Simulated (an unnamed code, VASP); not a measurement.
# ZrS2 in two plane-wave programs

Aim: how closely do two programs agree when they are given the same cell, functional and k mesh? The cell is taken from a series of runs on this material, whose earlier steps may have relaxed, scaled, displaced or heated it; both programs get it as it stands.

Main program and level: unnamed code; plane waves, with VASP 6.6.1 beside it; HSE06.

## 1. The starting structure

The cell holds 3 atoms: 1 Zr and 2 S. Its edges and angles: a = 3.525 Å, b = 3.525 Å, c = 29.500 Å, α = 90.0°, β = 90.0°, γ = 120.0°. Vacuum lies along c.

## 2. The unnamed code: single point, HSE06

The unnamed code runs on its PAW soft_1 files.

A single point takes one fixed geometry, so differences don't come from the geometry; what else differs is listed under the comparison.

input.yaml

```yaml
crystal:
  lattice:
    - [3.5252198876, 0.0, 0.0]
    - [-1.7626099438, 3.0529299766, 0.0]
    - [0.0, 0.0, 29.5]
  atoms:
    - { symbol: Zr, position: [0.3333333333, 0.6666666667, 0.5] }
    - { symbol: S, position: [0.6666666667, 0.3333333333, 0.5531178447] }
    - { symbol: S, position: [0.6666666667, 0.3333333333, 0.4468821553] }
  periodic: [true, true, false]
kpoints:
  mp_grid: { grid: [6, 6, 1] }
  band_path:
    path:
      - [0.0, 0.0, 0.0]
      - [0.5, 0.0, 0.0]
      - [0.3333333333, 0.3333333333, 0.0]
      - [0.1333333333, 0.1333333333, 0.0]
      - [0.4, 0.0, 0.0]
      - [0.2, 0.2, 0.0]
    npoints: 1
hamiltonian:
  xc: hse06
  pseudopotentials: { kind: paw, paw: { folder: soft_1 } }
scf:
  occupations: { method: fixed }
  n_extra_bands: 5
  convergence: { dr2_threshold: 1.0e-10 }
output:
  eigenvalues: true
```

Launch:

```console
$ dft run input.yaml --threads 4 --pin off --max-ram 17510MiB --backend cpu --events-out ev --progress --plain --runs-dir out
```

Numbers of over 12 decimals in the logs are rounded to 6 here.

The log of the run:

```text
scf.n_extra_bands = 5 over 12 filled bands (N_el = 24.0): the run solves 17 bands
Engine: dft, aarch64-unknown-linux-gnu
Pseudopotentials: kind: paw
Pseudopotential: Zr, paw, valence charge 12, recommended cutoff 420 eV (normal), soft_1/Zr.paw
Pseudopotential: S, paw, valence charge 6, recommended cutoff 420 eV (normal), soft_1/S.paw
Functional definition: HSE06
  parameter a = 0.25
  parameter omega = 0.11/bohr
  exchange = pbe_x - a*pbe_x_sr(omega) + a*exact_x_sr(omega)
  correlation = pbe_c
davidson cushion auto → on  (no smearing: the cushion is to keep the highest requested band from converging to the state above it; pin scf.eigensolver.cushion to override)
Crystal: 3 atoms, lattice volume = 317.486 Å³
Basis set: ecut = 420 eV, 6153 PW (Γ)
Bands: 17, of which v1, the nominal top of the filled ones, is band 12 counted from 1 (11 counted from 0)
Symmetry: 12 space group operations
Space group: P-6m2 (ITA 187), of the structure as read, at distance tolerance 6.8e-5 Å
k-points: 7 of 36 (time reversal used)
Non-local potential: Zr, projectors of the file, l = 0: 3, l = 1: 2, l = 2: 2, l = 3: 1
Non-local potential: S, projectors of the file, l = 0: 2, l = 1: 2, l = 2: 1
PAW form: soft (Blöchl's): semilocal exchange-correlation on the pseudo side does not see the compensation charge
PAW frozen core: Zr, regenerated for the run's functional, and the local potential with it (the file was generated under x = pbe(κ = 0.804, μ = 0.219515), c = pbe(β = 0.066725))
PAW frozen core: S, regenerated for the run's functional, and the local potential with it (the file was generated under x = pbe(κ = 0.804, μ = 0.219515), c = pbe(β = 0.066725))
PAW one-centre angular grid: Zr, 590 points (default); XC on 64 Gauss nodes
PAW one-centre angular grid: S, 110 points (default); XC on 64 Gauss nodes
Initial density: superposition of atomic densities (neutral atoms: chi_scale 0, normalization atom)
Initial wavefunctions: pseudopotential atomic-orbital guess
Functional: x = pbe(κ = 0.804, μ = 0.219515), c = pbe(β = 0.066725), warm-up for x = pbe(κ = 0.804, μ = 0.219515) + 0.25 (exact − pbe) at short range (hse, ω = 0.207870 Å⁻¹), c = pbe(β = 0.066725); HSE06 as pw.x's `hse` composes it (authors' and Libxc's form: `xc: wpbeh`)
iter 1 solved again at ethr=1.16e-2 eV; its pass at ethr=1.00e-1 eV (dr2=2.78e0 eV) is discarded
SCF iter   1: F=—  HF=-5992.852637 eV  |F-HF|=—  |Δ(HF+E_count)|=         —  Δρ=2.30e-2  dr2=2.77e0  ethr=1.16e-2  ⟨swp⟩=2.7  Hψ=649  notcnv=0
preconditioner: auto → none  [insulator: Δε(μ)=1.697 eV  Ē_g=8.860 eV  n_scr=16 (ndim 8)  ℏωp=8.3 eV  f_vac=0.753]
SCF iter   2: F=—  HF=-5992.359700 eV  |F-HF|=—  |Δ(HF+E_count)|=   4.93e-1  Δρ=1.52e-2  dr2=1.81e0  ethr=1.15e-2  ⟨swp⟩=3.1  Hψ=345  notcnv=0
SCF iter   3: F=—  HF=-5992.175694 eV  |F-HF|=—  |Δ(HF+E_count)|=   1.84e-1  Δρ=8.13e-3  dr2=5.99e-1  ethr=7.56e-3  ⟨swp⟩=3.0  Hψ=310  notcnv=0
SCF iter   4: F=—  HF=-5992.088387 eV  |F-HF|=—  |Δ(HF+E_count)|=   8.73e-2  Δρ=4.14e-3  dr2=9.09e-2  ethr=2.49e-3  ⟨swp⟩=2.0  Hψ=266  notcnv=0
iter 5 solved again at ethr=6.28e-6 eV; its pass at ethr=3.79e-4 eV (dr2=1.51e-3 eV) is discarded
SCF iter   5: F=—  HF=-5992.080419 eV  |F-HF|=—  |Δ(HF+E_count)|=   7.97e-3  Δρ=7.81e-4  dr2=1.87e-3  ethr=6.28e-6  ⟨swp⟩=4.3  Hψ=697  notcnv=0
eigensolver tolerance schedule calibrated: the retry pair's looser diagonalisation under-reported the residual by θ = 0.20 (0.11/decade); ethr = c·dr2/N_el runs at the constant in force after the calibration composes with the one it found (an armed cap, an earlier calibration), c = 8.2e-2
SCF iter   6: F=—  HF=-5992.080396 eV  |F-HF|=—  |Δ(HF+E_count)|=   2.31e-5  Δρ=2.35e-4  dr2=2.97e-4  ethr=6.28e-6  ⟨swp⟩=2.0  Hψ=266  notcnv=0
SCF iter   7: F=-5992.080378 eV  HF=-5992.080379 eV  |F-HF|=7.14e-7  |Δ(HF+E_count)|=   1.67e-5  Δρ=3.00e-5  dr2=2.01e-6  ethr=1.02e-6  ⟨swp⟩=4.0  Hψ=336  notcnv=0
SCF 1 stopped early in 7 iterations: F = -5992.080378 eV  dr2 = 2.01e-6
  greatest PAW one-centre occupation: 0.997 electrons in one spin orbital (limit 2), on the Zr atom at site 0 (counted from 0), in its partial waves of l = 0
Initial density: handed on by an earlier stage of this run
Initial wavefunctions: those handed on with the density
Functional: x = pbe(κ = 0.804, μ = 0.219515) + 0.25 (exact − pbe) at short range (hse, ω = 0.207870 Å⁻¹), c = pbe(β = 0.066725); HSE06 as pw.x's `hse` composes it (authors' and Libxc's form: `xc: wpbeh`)
Exchange kernel: α = 0.2500, screened, ω = 0.2079 Å⁻¹, Wigner–Seitz truncation, v(0) = 1046.1214 eV·Å³, q-mesh 6×6×1, nearest image of the exchange supercell L = 21.15 Å, pair-density grid 18×18×125, without the augmentation charges, whose exchange is taken in its separable form by FFT convolution over the k-point mesh (sized by the pseudopotential files, 24×24×200 at the most), smooth part of the exact exchange by density-matrix convolution
Frozen-core exchange: fock
SCF iter   1: F=—  HF=-5995.722101 eV  |F-HF|=—  |Δ(HF+E_count)|=         —  Δρ=4.18e-3  dr2=1.81e-1  ethr=8.39e-8  ⟨swp⟩=10.6  Hψ=845  notcnv=0
preconditioner: auto → none  [insulator: Δε(μ)=2.063 eV  Ē_g=9.843 eV  n_scr=16 (ndim 8)  ℏωp=8.3 eV  f_vac=0.761]
[...]
SCF iter   5: F=—  HF=-5995.690586 eV  |F-HF|=—  |Δ(HF+E_count)|=   3.15e-4  Δρ=1.04e-4  dr2=1.13e-4  ethr=2.80e-8  ⟨swp⟩=4.7  Hψ=472  notcnv=0
SCF iter   6: F=-5995.690559 eV  HF=-5995.690563 eV  |F-HF|=3.49e-6  |Δ(HF+E_count)|=   2.31e-5  Δρ=1.80e-5  dr2=5.09e-6  ethr=2.80e-8  ⟨swp⟩=4.1  Hψ=396  notcnv=0
SCF 2 stopped early in 6 iterations: F = -5995.690559 eV  dr2 = 5.09e-6
  greatest PAW one-centre occupation: 0.999 electrons in one spin orbital (limit 2), on the Zr atom at site 0 (counted from 0), in its partial waves of l = 0
hybrid outer 1: dexx = +1.126e-2 eV, tail = 1.67e-5 eV
Exchange kernel: α = 0.2500, screened, ω = 0.2079 Å⁻¹, Wigner–Seitz truncation, v(0) = 1046.1214 eV·Å³, q-mesh 6×6×1, nearest image of the exchange supercell L = 21.15 Å, pair-density grid 18×18×125, without the augmentation charges, whose exchange is taken in its separable form by FFT convolution over the k-point mesh (sized by the pseudopotential files, 24×24×200 at the most), smooth part of the exact exchange by density-matrix convolution
Frozen-core exchange: fock
SCF iter   1: F=—  HF=-5995.690495 eV  |F-HF|=—  |Δ(HF+E_count)|=         —  Δρ=1.38e-5  dr2=9.28e-7  ethr=3.48e-7  ⟨swp⟩=2.1  Hψ=267  notcnv=0
preconditioner: auto → none  [insulator: Δε(μ)=1.893 eV  Ē_g=9.662 eV  n_scr=16 (ndim 8)  ℏωp=8.3 eV  f_vac=0.762]
SCF iter   2: F=—  HF=-5995.690495 eV  |F-HF|=—  |Δ(HF+E_count)|=   5.43e-8  Δρ=6.75e-6  dr2=2.19e-7  ethr=3.19e-9  ⟨swp⟩=4.1  Hψ=392  notcnv=0
SCF iter   3: F=—  HF=-5995.690495 eV  |F-HF|=—  |Δ(HF+E_count)|=   2.70e-7  Δρ=3.21e-6  dr2=1.15e-7  ethr=6.71e-10  ⟨swp⟩=3.6  Hψ=331  notcnv=0
SCF iter   4: F=—  HF=-5995.690495 eV  |F-HF|=—  |Δ(HF+E_count)|=   2.05e-8  Δρ=1.09e-6  dr2=1.38e-8  ethr=4.47e-10  ⟨swp⟩=2.0  Hψ=266  notcnv=0
iter 5 solved again at ethr=1.00e-12 eV; its pass at ethr=5.44e-11 eV (dr2=1.70e-10 eV) is discarded
SCF iter   5: F=—  HF=-5995.690495 eV  |F-HF|=—  |Δ(HF+E_count)|=   1.80e-9  Δρ=1.82e-7  dr2=1.41e-9  ethr=1.00e-12  ⟨swp⟩=3.9  Hψ=698  notcnv=0
eigensolver tolerance schedule: the retry pair's looser diagonalisation over-reported the residual by 0.14 of it (diagonalisation noise at 0.14 of the residual, at the tolerance the schedule requests for it); recorded, not acted on — ethr = c·dr2/N_el stays at c = 1.0e-1
SCF iter   6: F=—  HF=-5995.690495 eV  |F-HF|=—  |Δ(HF+E_count)|=   7.94e-9  Δρ=5.60e-7  dr2=3.08e-9  ethr=1.00e-12  ⟨swp⟩=5.3  Hψ=466  notcnv=0
SCF iter   7: F=-5995.690495 eV  HF=-5995.690495 eV  |F-HF|=3.91e-11  |Δ(HF+E_count)|=  6.62e-10  Δρ=7.14e-8  dr2=5.30e-11  ethr=1.00e-12  ⟨swp⟩=4.0  Hψ=390  notcnv=0
SCF 3 converged in 7 iterations: F = -5995.690495 eV  dr2 = 5.30e-11
hybrid outer 2: dexx = +3.483e-7 eV, tail = 1.97e-9 eV, Δε = 4.82e-3 eV (about 5.93e-5 eV left of the loop's levels)
NSCF: frozen V_eff on 6 k-points
hybrid SCF converged: 2 outer / 13 inner (+7 warm-up), last move |dexx| = 3.48e-7 eV, tail = 1.97e-9 eV
Stability not checked: this state was not tested for a lower state beside it, because the functional holds exact exchange (a hybrid, or Hartree-Fock), whose exchange loop this test does not read (fock_operator; see scf.lower_state_search)
Free energy (F): -5995.690495 eV
Frozen-core exchange: fock
Harris-Foulkes:  -5995.690495 eV  (|F-HF|=3.91e-11)
Internal energy: -5995.690495 eV  (E = F + TS)
E sigma→0 (E₀):  -5995.690495 eV
Fermi energy:    -7.614102 eV
--- Per-component energies (eV) ---
  E_band       = -529.886446
  E_kinetic    = 526.882911
  E_local      = -29769.591234  (includes V_loc(G=0)·N_el)
  E_nonlocal   = 140.843833
  E_hartree    = 14534.713813
  E_xc         = -268.200739
  E_vxc        = -279.676121  (∫ρ·V_xc dr)
  E_exx        = -54.148861  (= α·E_x^exact, valence–valence)
  E_paw        = -4194.702455  (= ΣΔE_a)
  E_vpaw       = -109.475652  (= ΣTr[D̂ρ^β])
  E_aug_tail   = -0.000024  (compensation charges beyond the density's cutoff)
  E_ewald      = 13089.093061
  E_core_change = -0.580800  (= ΣΔE_core)
  E_smearing   = -0.000000  (= −TS)
  E_closure    = -0.000000  (closes the sum)
  Σ components = -5995.690495   (vs F -5995.690495, Δ=1.82e-12)
--- Band table (eV; the first three rows and the last of 7) ---
  k-point 0: bands = [... 8 lower, -9.1892, -8.1334, -8.1334, -7.9172, -4.0516, -2.7242, -2.7242, -2.4581, ... 1 higher]
  k-point 1: bands = [... 8 lower, -9.1328, -8.9173, -8.6000, -7.6285, -4.7216, -2.6704, -2.5957, -2.4994, ... 1 higher]
  k-point 2: bands = [... 8 lower, -10.2697, -9.3121, -8.4047, -7.8766, -5.6879, -2.4969, -2.0575, -1.8893, ... 1 higher]
  k-point 6: bands = [... 8 lower, -10.3360, -10.1619, -9.1567, -8.2309, -5.0066, -3.2272, -1.2320, -1.0053, ... 1 higher]
  the weakly bound empty levels are not read free of the cell's end (exact_exchange)
```

Elapsed: 59 s, on 4 threads of Arm Neoverse V1, shared host; peak memory 3.8 GiB.

Reading the cycles: dr2 is the Hartree energy of the density residual (eV), the measure of convergence; HF is the Harris–Foulkes estimate of the energy, which meets the free energy F at convergence.

## 3. VASP: single point, HSE06

The same cell, functional and mesh now go to VASP, with its own data sets.

Lines of VASP's logs that name or quote its potential files are left out.

The run reads the wave functions of an earlier VASP run, which isn't shown here.

INCAR

```
SYSTEM = ZrS2
PREC = Accurate
ENCUT = 400
EDIFF = 1E-06
NELM = 100
ISMEAR = 0
SIGMA = 0.01
LREAL = .FALSE.
ALGO = Normal
LHFCALC = .TRUE.
AEXX = 0.25
GGA = PE
HFSCREEN = 0.208
LASPH = .TRUE.
NBANDS = 18
PRECFOCK = Fast
LORBIT = 11
LWAVE = .FALSE.
LCHARG = .FALSE.
KPAR = 4
NCORE = 2
ISIF = 2
LDIPOL = .TRUE.
IDIPOL = 3
DIPOL = 0.5 0.5 0.5
LVHAR = .TRUE.
```

POSCAR

```
ZrS2
1.0
    3.5252198876      0.0000000000      0.0000000000
   -1.7626099438      3.0529299766      0.0000000000
    0.0000000000      0.0000000000     29.5000000000
Zr S
1 2
Direct
    0.3333333333      0.6666666667      0.5000000000
    0.6666666667      0.3333333333      0.5531178447
    0.6666666667      0.3333333333      0.4468821553
```

KPOINTS

```
Automatic mesh
0
Gamma
6 6 1
0 0 0
```

The projector-augmented-wave data sets are Zr_sv and S (PBE family, release 64).

Launch:

```console
$ mpirun -np 8 vasp_std
```

The log of the run:

```text
[banner, memory and clock lines left out]
running    8 mpi-ranks, on    1 nodes
 distrk:  each k-point on    2 cores,    4 groups
 distr:  one band on    2 cores,    1 groups

 POSCAR found type information on POSCAR ZrS
 POSCAR found :  2 types and       3 ions
 LDA part: xc-table for (Slater+PW92), standard interpolation
 found WAVECAR, reading the header
 POSCAR, INCAR and KPOINTS ok, starting setup
 FFT: planning ... GRIDC
 FFT: planning ... GRID_SOFT
 FFT: planning ... GRID
 reading WAVECAR
 the WAVECAR file was read successfully
 initial charge from wavefunction
 entering main loop
       N       E                     dE             d eps       ncg     rms          rms(c)
DAV:   1    -0.248392018155E+02   -0.24839E+02   -0.74191E-01   312   0.505E+00    0.247E+00
DAV:   2    -0.248099548629E+02    0.29247E-01   -0.81316E-02   286   0.216E+00    0.158E+00
DAV:   3    -0.248110982947E+02   -0.11434E-02   -0.29064E-02   340   0.935E-01    0.949E-01
DAV:   4    -0.248105713065E+02    0.52699E-03   -0.19463E-03   332   0.307E-01    0.507E-01
DAV:   5    -0.248103237402E+02    0.24757E-03   -0.15774E-03   272   0.198E-01    0.242E-01
DAV:   6    -0.248103511099E+02   -0.27370E-04   -0.19122E-04   306   0.786E-02    0.127E-01
DAV:   7    -0.248103451972E+02    0.59127E-05   -0.54067E-05   318   0.429E-02    0.771E-02
DAV:   8    -0.248103679863E+02   -0.22789E-04   -0.14864E-05   348   0.219E-02    0.404E-02
DAV:   9    -0.248103882284E+02   -0.20242E-04   -0.31495E-06   294   0.119E-02    0.216E-02
DAV:  10    -0.248104052398E+02   -0.17011E-04   -0.20386E-06   298   0.838E-03    0.121E-02
DAV:  11    -0.248104186052E+02   -0.13365E-04   -0.10579E-06   270   0.515E-03    0.770E-03
DAV:  12    -0.248104291938E+02   -0.10589E-04   -0.81081E-07   274   0.407E-03    0.516E-03
DAV:  13    -0.248104379746E+02   -0.87808E-05   -0.60100E-07   270   0.324E-03    0.380E-03
DAV:  14    -0.248104445778E+02   -0.66032E-05   -0.44164E-07   266   0.259E-03    0.305E-03
DAV:  15    -0.248104501597E+02   -0.55819E-05   -0.35849E-07   262   0.221E-03    0.262E-03
DAV:  16    -0.248104543557E+02   -0.41960E-05   -0.27778E-07   266   0.186E-03    0.233E-03
DAV:  17    -0.248104575647E+02   -0.32090E-05   -0.21581E-07   254   0.160E-03    0.212E-03
DAV:  18    -0.248104603642E+02   -0.27995E-05   -0.18540E-07   258   0.143E-03    0.196E-03
DAV:  19    -0.248104622459E+02   -0.18816E-05   -0.13778E-07   246   0.123E-03    0.183E-03
DAV:  20    -0.248104640347E+02   -0.17888E-05   -0.12486E-07   258   0.113E-03    0.172E-03
DAV:  21    -0.248104650599E+02   -0.10252E-05   -0.88766E-08   214   0.963E-04    0.162E-03
DAV:  22    -0.248104661470E+02   -0.10871E-05   -0.89072E-08   250   0.919E-04    0.154E-03
DAV:  23    -0.248104667492E+02   -0.60228E-06   -0.62810E-08   204   0.792E-04
   1 F= -.24810467E+02 E0= -.24810467E+02  d E =-.429733E-82
```

Parts of OUTCAR (step 3):

```text
ion  position               nearest neighbor table
   1  0.333  0.667  0.500-   2 2.57   3 2.57   2 2.57   3 2.57   2 2.57   3 2.57
   2  0.667  0.333  0.553-   1 2.57   1 2.57   1 2.57
   3  0.667  0.333  0.447-   1 2.57   1 2.57   1 2.57

  LATTYP: Found a hexagonal cell.
 ALAT       =     3.5252198876
 C/A-ratio  =     8.3682723179

 Subroutine GETGRP returns: Found 12 space group operations
 (whereof 12 operations were pure point group operations)

The static configuration has the point symmetry D_3h.

 Found      7 irreducible k-points:

   k-points           NKPTS =      7   k-points in BZ     NKDIM =     36   number of bands    NBANDS=     18

   dimension x,y,z NGX =    24 NGY =   24 NGZ =  192
   dimension x,y,z NGXF=    48 NGYF=   48 NGZF=  384

   ENCUT  =  400.0 eV  29.40 Ry    5.42 a.u.   5.75  5.75 48.11*2*pi/ulx,y,z

   NELECT =      24.0000    total number of electrons

 k-points in reciprocal lattice and weights: Automatic mesh
   0.00000000  0.00000000  0.00000000       0.028
   0.16666667  0.00000000  0.00000000       0.167
   0.33333333  0.00000000  0.00000000       0.167
   0.50000000 -0.00000000  0.00000000       0.083
   0.16666667  0.16666667  0.00000000       0.167
   0.33333333  0.16666667  0.00000000       0.333
   0.33333333  0.33333333  0.00000000       0.056

  exchange ACFDT corr.  =         0.00000000  see jH, gK, PRB 81, 115126

 dipolmoment           0.000000      0.000000      0.000000 electrons x Angstroem

 average (electrostatic) potential at core
       1 -83.2140       2 -90.9773       3 -90.9773

 E-fermi :  -5.0397

 k-point     1 :       0.0000    0.0000    0.0000
  band No.  band energies     occupation
    ...
      8      -6.7344      2.00000
      9      -6.7344      2.00000
     10      -5.6817      2.00000
     11      -5.6817      2.00000
     12      -5.4725      2.00000
     13      -1.6076      0.00000
     14      -0.2755      0.00000
     15      -0.2755      0.00000
     16      -0.0120      0.00000
     17      -0.0120      0.00000
    ...

 k-point     2 :       0.1667    0.0000    0.0000
  band No.  band energies     occupation
    ...
      8      -7.5325      2.00000
      9      -6.6822      2.00000
     10      -6.4631      2.00000
     11      -6.1480      2.00000
     12      -5.1872      2.00000
     13      -2.2755      0.00000
     14      -0.2185      0.00000
     15      -0.1485      0.00000
     16      -0.0535      0.00000
     17       0.4071      0.00000
    ...

 k-point     3 :       0.3333    0.0000    0.0000
  band No.  band energies     occupation
    ...
      8      -8.0240      2.00000
      9      -7.8209      2.00000
     10      -6.8594      2.00000
     11      -5.9525      2.00000
     12      -5.4389      2.00000
     13      -3.2398      0.00000
     14      -0.0462      0.00000
     15       0.3915      0.00000
     16       0.5663      0.00000
     17       1.4478      0.00000
    ...

  Total        0.9538955      0.9538955     -0.1302691      0.0000000      0.0000000      0.0000000
  in kB        4.8137809      4.8137809     -0.6573956      0.0000000      0.0000000      0.0000000
  external PRESSURE =       2.9900554 kB  Pullay stress =       0.0000000 kB

  energy-cutoff  :      400.00
  volume of cell :      317.49
      direct lattice vectors                 reciprocal lattice vectors
     3.525219888  0.000000000  0.000000000     0.283670248  0.163777094  0.000000000
    -1.762609944  3.052929977  0.000000000     0.000000000  0.327554188  0.000000000
     0.000000000  0.000000000 29.500000000     0.000000000  0.000000000  0.033898305

 POSITION                                       TOTAL-FORCE (eV/Angst)
 -----------------------------------------------------------------------------------
     -0.00000      2.03529     14.75000         0.000000      0.000000      0.000000
      1.76261      1.01764     16.31698        -0.000000     -0.000000     -0.021142
      1.76261      1.01764     13.18302        -0.000000      0.000000      0.021142
 -----------------------------------------------------------------------------------
    total drift:                                0.000001     -0.000000      0.000000

  FREE ENERGIE OF THE ION-ELECTRON SYSTEM (eV)
  ---------------------------------------------------
  free  energy   TOTEN  =       -24.8104667492 eV

  energy  without entropy=      -24.8104667492  energy(sigma->0) =      -24.81046675

 vacuum level on the upper side and lower side of the slab         2.377         2.377

 total charge
# of ion       s       p       d       tot
------------------------------------------
    1        2.175   6.024   1.443   9.642
    2        1.343   2.416   0.000   3.759
    3        1.343   2.416   0.000   3.759
--------------------------------------------------
tot          4.862  10.855   1.443  17.160

[... 3 further parts left out ...]
```

## 4. Side by side

Known differences besides the potentials themselves: exact exchange at q = 0 is treated differently, which shows on coarse meshes; VASP keeps PBE cores, the unnamed code makes them for the functional; fixed occupations in the unnamed code, narrow Gaussian smearing in VASP; the unnamed code cuts the interaction across the vacuum, VASP repeats the sheet with a dipole correction (LDIPOL); the cutoff is 420 eV in the unnamed code and 400 eV in VASP; VASP takes a coarser grid for exact exchange (PRECFOCK = Fast). Total energies have different zeros and are not compared.

The two programs side by side:

| quantity | unnamed code | VASP | difference |
| --- | --- | --- | --- |
| gap on the k mesh (eV) | 1.894 | 1.901 | -0.007 |

A gap on the mesh is an upper bound, since the band edges may lie between its points. Where the cell holds vacuum, a pressure given here is an average over it and none of the material.

## 5. What came out

```yaml
difference_in_gap_on_the_k_mesh_single_point_hse06: -0.0073 eV
```

What this shows: The difference in gap on the k mesh is -0.0073 eV (single point, HSE06), within the 0.08 eV picked in this series as the mark of a large difference. How closely two codes agree says nothing of how well the functional describes the real material.

[Lines on the potential files, build, host, timing and source positions are cut from VASP's logs without a mark.]

[Logs are printed without paths, hosts, clocks, repeated set-up lines and the standing remarks that a program may print on its own settings, such as how far it seeks lower states.]

[Hosts, paths, dates, database ids (printed as entryN), source tags and the programs' standing remarks are cut or masked in the printed files.]

[VASP runs that did not converge can be left out without a line of their own.]
